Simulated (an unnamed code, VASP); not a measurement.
# Cross-check of Ni (100) between VASP and the unnamed code, part 2 of 2

Aim: how closely do two programs agree when they are given the same cell, functional and k mesh? The cell is taken from a series of runs on this material, whose earlier steps may have relaxed, scaled, displaced or heated it; both programs get it as it stands.

VASP 6.6.1 and the unnamed code.

So far: The starting structure; the unnamed code: single point, PBE.

**3. VASP: single point, PBE**

Level of this step: PBE, spin-polarised from a ferromagnetic start; plane waves and PAW (Ni) (VASP).

The same cell, functional, mesh and smearing now go to VASP, with its own data sets.

Lines of VASP's logs that name or quote its potential files are left out.

The input, INCAR:

```
SYSTEM = Ni
PREC = Accurate
ENCUT = 520
EDIFF = 1E-06
NELM = 200
ISMEAR = -1
SIGMA = 0.1
LREAL = .FALSE.
ALGO = Normal
GGA = PE
NBANDS = 93
ISPIN = 2
MAGMOM = 0.76 0.68 0.67 0.66 0.66 0.66 0.66 0.66 0.66 0.66 0.67 0.68 0.76
LASPH = .TRUE.
LMAXMIX = 4
LORBIT = 11
LWAVE = .FALSE.
LCHARG = .FALSE.
ISIF = 2
LDIPOL = .TRUE.
IDIPOL = 3
DIPOL = 0.5 0.5 0.5
LVHAR = .TRUE.
GGA_COMPAT = .FALSE.
NELMDL = -8
KPAR = 4
```

The input, POSCAR:

```
Ni
1.0
    2.4890158698      0.0000000000      0.0000000000
    0.0000000000      2.4890158698      0.0000000000
    0.0000000000      0.0000000000     39.1200000000
Ni
13
Direct
    0.0000000000      0.0000000000      0.2300613497
    0.5000000000      0.5000000000      0.2750511247
    0.0000000000      0.0000000000      0.3200408998
    0.5000000000      0.5000000000      0.3650306748
    0.0000000000      0.0000000000      0.4100204499
    0.5000000000      0.5000000000      0.4550102249
    0.0000000000      0.0000000000      0.5000000000
    0.5000000000      0.5000000000      0.5449897751
    0.0000000000      0.0000000000      0.5899795501
    0.5000000000      0.5000000000      0.6349693252
    0.0000000000      0.0000000000      0.6799591002
    0.5000000000      0.5000000000      0.7249488753
    0.0000000000      0.0000000000      0.7699386503
```

The input, KPOINTS:

```
Automatic mesh
0
Gamma
16 16 1
0 0 0
```

Potentials, in the order of the species: Ni (PBE family, release 64).

The run is started by

```bash
$ mpirun -np 4 vasp_std
```

Numbers of over 12 decimals in the logs are rounded to 6 here.

The program printed:

```text
[banner, memory and clock lines left out]
running    4 mpi-ranks, on    1 nodes
 distrk:  each k-point on    1 cores,    4 groups
 distr:  one band on    1 cores,    1 groups

 POSCAR found type information on POSCAR Ni
 POSCAR found :  1 types and      13 ions
 LDA part: xc-table for (Slater+PW92), standard interpolation
 POSCAR, INCAR and KPOINTS ok, starting setup
 FFT: planning ... GRIDC
 FFT: planning ... GRID_SOFT
 FFT: planning ... GRID
 WAVECAR not read
 entering main loop
       N       E                     dE             d eps       ncg     rms          rms(c)
DAV:   1     0.106357495351E+04    0.10636E+04   -0.56943E+04 16812   0.178E+03
DAV:   2     0.390360421843E+02   -0.10245E+04   -0.96018E+03 16740   0.376E+02
DAV:   3    -0.781475566100E+02   -0.11718E+03   -0.10211E+03 17099   0.160E+02
DAV:   4    -0.826386002810E+02   -0.44910E+01   -0.44364E+01 18428   0.358E+01
DAV:   5    -0.827019947881E+02   -0.63395E-01   -0.63387E-01 23457   0.319E+00
DAV:   6    -0.827032445168E+02   -0.12497E-02   -0.12497E-02 24625   0.425E-01
DAV:   7    -0.827032669528E+02   -0.22436E-04   -0.22436E-04 23296   0.563E-02
DAV:   8    -0.827032676180E+02   -0.66512E-06   -0.66509E-06 18122   0.956E-03    0.350E+01
DAV:   9    -0.128408329537E+03   -0.45705E+02   -0.17273E+02 22640   0.202E+02    0.757E+01
DAV:  10    -0.120406126368E+03    0.80022E+01   -0.18154E+02 24163   0.147E+02    0.655E+01
DAV:  11    -0.102681014483E+03    0.17725E+02   -0.91605E+01 22320   0.104E+02    0.613E+01
DAV:  12    -0.837450804653E+02    0.18936E+02   -0.78597E+01 20596   0.769E+01    0.509E+01
DAV:  13    -0.932742165342E+02   -0.95291E+01   -0.13538E+02 22223   0.106E+02    0.478E+01
DAV:  14    -0.846856777221E+02    0.85885E+01   -0.47020E+01 19878   0.976E+01    0.457E+01
[...]
DAV:  64    -0.697499494148E+02   -0.36065E-04   -0.11490E-06 11260   0.137E-02    0.433E-03
DAV:  65    -0.697499938262E+02   -0.44411E-04   -0.81678E-07 11210   0.819E-03    0.853E-03
DAV:  66    -0.697500362281E+02   -0.42402E-04   -0.64964E-07 11620   0.758E-03    0.253E-03
DAV:  67    -0.697500404436E+02   -0.42156E-05   -0.23409E-07 10925   0.390E-03    0.277E-03
DAV:  68    -0.697500429916E+02   -0.25479E-05   -0.76454E-08 10743   0.219E-03    0.157E-03
DAV:  69    -0.697500460325E+02   -0.30410E-05   -0.75582E-08 10732   0.215E-03    0.161E-03
DAV:  70    -0.697500486837E+02   -0.26512E-05   -0.97223E-08 10804   0.269E-03    0.598E-04
DAV:  71    -0.697500494439E+02   -0.76021E-06   -0.30698E-08 10777   0.918E-04
   1 F= -.69750049E+02 E0= -.69386210E+02  d E =-.727678E+00  mag=     8.1884
```

OUTCAR, selected parts (step 3):

```text
ion  position               nearest neighbor table
   1  0.000  0.000  0.230-   2 2.49   2 2.49   2 2.49   2 2.49
   2  0.500  0.500  0.275-   1 2.49   1 2.49   1 2.49   1 2.49   3 2.49   3 2.49   3 2.49   3 2.49

  LATTYP: Found a simple tetragonal cell.
 ALAT       =     2.4890158698
 C/A-ratio  =    15.7170552726

 Subroutine GETGRP returns: Found 16 space group operations
 (whereof 16 operations were pure point group operations)

The static configuration has the point symmetry D_4h.

 Found     45 irreducible k-points:

   k-points           NKPTS =     45   k-points in BZ     NKDIM =     45   number of bands    NBANDS=     93

   dimension x,y,z NGX =    20 NGY =   20 NGZ =  294
   dimension x,y,z NGXF=    40 NGYF=   40 NGZF=  588

   ENCUT  =  520.0 eV  38.22 Ry    6.18 a.u.   4.63  4.63 72.74*2*pi/ulx,y,z

   NELECT =     130.0000    total number of electrons

 k-points in reciprocal lattice and weights: Automatic mesh
   0.00000000  0.00000000  0.00000000       0.004
   0.06250000  0.00000000  0.00000000       0.016
   0.12500000  0.00000000  0.00000000       0.016
   0.18750000  0.00000000  0.00000000       0.016
   0.25000000  0.00000000  0.00000000       0.016
   0.31250000  0.00000000  0.00000000       0.016
   0.37500000  0.00000000  0.00000000       0.016
   0.43750000  0.00000000  0.00000000       0.016
   0.50000000  0.00000000  0.00000000       0.008
[...]
0.50000000  0.43750000  0.00000000       0.016
   0.50000000  0.50000000  0.00000000       0.004

 dipolmoment           0.000000      0.000000      0.000000 electrons x Angstroem

 average (electrostatic) potential at core
       1 -87.5795       2 -87.9094       3 -87.8995       4 -87.8868       5 -87.8928
       6 -87.8929       7 -87.8922       8 -87.8929       9 -87.8928      10 -87.8868
      11 -87.8995      12 -87.9094      13 -87.5795

 E-fermi :   3.4716

 spin component 1
 k-point     1 :       0.0000    0.0000    0.0000
  band No.  band energies     occupation
    ...
     71       2.9320      0.99548
     72       2.9399      0.99511
     73       2.9399      0.99511
     74       3.0076      0.99043
     75       3.0076      0.99043
     76       3.5991      0.21828
     77       4.4432      0.00006
     78       5.1635      0.00000
     79       5.7016      0.00000
     80       8.1612      0.00000
    ...

 k-point     2 :       0.0625    0.0000    0.0000
  band No.  band energies     occupation
    ...
     71       2.8950      0.99688
     72       2.9261      0.99574
     73       2.9710      0.99335
     74       3.0024      0.99091
     75       3.1899      0.94357
     76       3.9207      0.01108
     77       4.7219      0.00000
     78       5.4406      0.00000
     79       6.0003      0.00000
     80       8.2586      0.00000
    ...

 k-point     3 :       0.1250    0.0000    0.0000
  band No.  band energies     occupation
    ...
     70       2.9165      0.99613
     71       2.9565      0.99424
     72       2.9731      0.99321
     73       2.9753      0.99305
     74       3.1020      0.97576
     75       3.7405      0.06360
     76       4.5178      0.00003
     77       5.3371      0.00000
     78       6.0950      0.00000
     79       6.7219      0.00000
    ...

 k-point     4 :       0.1875    0.0000    0.0000
  band No.  band energies     occupation
    ...
     69       2.9109      0.99634
     70       2.9330      0.99544
     71       2.9496      0.99462
     72       2.9561      0.99426
     73       2.9776      0.99289
     74       3.5733      0.26555
     75       4.3300      0.00019
     76       5.1970      0.00000
     77       6.0878      0.00000
     78       6.9237      0.00000
    ...

 k-point     5 :       0.2500    0.0000    0.0000
  band No.  band energies     occupation
    ...
     69       2.8776      0.99737
     70       2.9112      0.99633
     71       2.9277      0.99568
     72       2.9385      0.99518
     73       3.3344      0.79762
     74       4.0594      0.00279
     75       4.9379      0.00000
     76       5.9077      0.00000
     77       6.8905      0.00000
     78       7.8224      0.00000
    ...

 k-point     6 :       0.3125    0.0000    0.0000
  band No.  band energies     occupation
    ...
     68       2.8528      0.99795
     69       2.8882      0.99708
     70       2.9068      0.99649
     71       2.9204      0.99598
     72       3.0256      0.98857
     73       3.6852      0.10559
     74       4.5335      0.00002
     75       5.5070      0.00000
     76       6.5376      0.00000
     77       7.5451      0.00000
    ...

  Total       -2.0947557     -2.0947557     -0.9222186      0.0000000      0.0000000     -0.0000000
  in kB      -13.8480872    -13.8480872     -6.0966365      0.0000000      0.0000000     -0.0000000
  external PRESSURE =     -11.2642703 kB  Pullay stress =       0.0000000 kB

  energy-cutoff  :      520.00
  volume of cell :      242.36
      direct lattice vectors                 reciprocal lattice vectors
     2.489015870  0.000000000  0.000000000     0.401765217  0.000000000  0.000000000
     0.000000000  2.489015870  0.000000000     0.000000000  0.401765217  0.000000000
     0.000000000  0.000000000 39.120000000     0.000000000  0.000000000  0.025562372

 POSITION                                       TOTAL-FORCE (eV/Angst)
 -----------------------------------------------------------------------------------
      0.00000      0.00000      9.00000         0.000000     -0.000000      0.311717
      1.24451      1.24451     10.76000        -0.000000      0.000000     -0.350136
      0.00000      0.00000     12.52000         0.000000     -0.000000      0.028364
      1.24451      1.24451     14.28000         0.000000      0.000000      0.006477
      0.00000      0.00000     16.04000         0.000000     -0.000000      0.004876
      1.24451      1.24451     17.80000        -0.000000      0.000000     -0.005807
      0.00000      0.00000     19.56000         0.000000     -0.000000      0.000000
      1.24451      1.24451     21.32000         0.000000     -0.000000      0.005807
      0.00000      0.00000     23.08000         0.000000      0.000000     -0.004876
      1.24451      1.24451     24.84000        -0.000000      0.000000     -0.006477
      0.00000      0.00000     26.60000         0.000000     -0.000000     -0.028364
      1.24451      1.24451     28.36000         0.000000      0.000000      0.350136
      0.00000      0.00000     30.12000        -0.000000     -0.000000     -0.311717
 -----------------------------------------------------------------------------------
    total drift:                               -0.000000     -0.000000      0.000000

  FREE ENERGIE OF THE ION-ELECTRON SYSTEM (eV)
  ---------------------------------------------------
  free  energy   TOTEN  =       -69.7500494439 eV

  energy  without entropy=      -69.0223711339  energy(sigma->0) =      -69.38621029

 vacuum level on the upper side and lower side of the slab         8.359         8.359

 total charge
# of ion       s       p       d       tot
------------------------------------------
    1        0.470   0.335   8.316   9.121
    2        0.493   0.493   8.311   9.297
    3        0.497   0.496   8.314   9.306
    4        0.496   0.495   8.315   9.307
    5        0.497   0.496   8.314   9.306
    6        0.496   0.496   8.314   9.306
    7        0.496   0.496   8.314   9.306
    8        0.496   0.496   8.314   9.306
    9        0.497   0.496   8.314   9.306
   10        0.496   0.495   8.315   9.307
   11        0.497   0.496   8.314   9.306
   12        0.493   0.493   8.311   9.297
   13        0.470   0.335   8.316   9.121
--------------------------------------------------
tot          6.393   6.119 108.081 120.594

 magnetization (x)
# of ion       s       p       d       tot
------------------------------------------
    1       -0.002  -0.017   0.750   0.731
    2       -0.007  -0.024   0.672   0.642
    3       -0.007  -0.024   0.661   0.631
    4       -0.006  -0.024   0.647   0.617
    5       -0.006  -0.024   0.653   0.623
    6       -0.006  -0.024   0.652   0.622
    7       -0.006  -0.024   0.653   0.623
    8       -0.006  -0.024   0.652   0.622
    9       -0.006  -0.024   0.653   0.623
   10       -0.006  -0.024   0.647   0.617
   11       -0.007  -0.024   0.661   0.631
   12       -0.007  -0.024   0.672   0.642
   13       -0.002  -0.017   0.750   0.731
--------------------------------------------------
tot         -0.075  -0.296   8.724   8.353

[... 6 further parts left out ...]
```

**4. Differences**

Known differences besides the potentials themselves: VASP starts from the moments at which the unnamed code ended; the data sets hold 234 valence electrons in the unnamed code (on its default PAW (the set named soft_2) files) and 130 in VASP; the cutoff is 420 eV in the unnamed code and 520 eV in VASP; site moments are counted in spheres of each program's own size. Total energies have different zeros and are not compared.

Both answers:

```
                                   quantity  unnamed  VASP  difference
                          total moment (μB)    8.36  8.19       +0.17
                         moment on Ni1 (μB)    0.77  0.73       +0.03
                        moment on Ni13 (μB)    0.77  0.73       +0.03
                        moment on Ni12 (μB)    0.68  0.64       +0.04
                         moment on Ni2 (μB)    0.68  0.64       +0.04
                         moment on Ni3 (μB)    0.67  0.63       +0.04
                        moment on Ni11 (μB)    0.67  0.63       +0.04
                         moment on Ni7 (μB)    0.66  0.62       +0.04
                         moment on Ni5 (μB)    0.66  0.62       +0.04
 work function, lower of the two faces (eV)    4.90  4.89       +0.02
work function, higher of the two faces (eV)    4.90  4.89       +0.02
```

Where the cell holds vacuum, a pressure given here is an average over it and none of the material.

**5. Summary of results**

```yaml
difference_in_work_function_higher_of_the_two_faces_single_point_pbe: 0.016 eV
```

**Reading.** The difference in work function, higher of the two faces is 0.016 eV (single point, PBE). The data sets hold unlike numbers of valence electrons (234 in the unnamed code and 130 in VASP), so part of the differences may come from the potentials. Such differences can come from data sets, numerical settings and the points named under the comparisons, not from the functional's error against experiment.

[Lines on the potential files, build, host, timing and source positions are cut from VASP's logs without a mark.]

[Logs are printed without paths, hosts, clocks, repeated set-up lines and the standing remarks that a program may print on its own settings, such as how far it seeks lower states.]

[Hosts, paths, dates, database ids (printed as entryN), source tags and the programs' standing remarks are cut or masked in the printed files.]

[VASP runs that did not converge can be left out without a line of their own.]
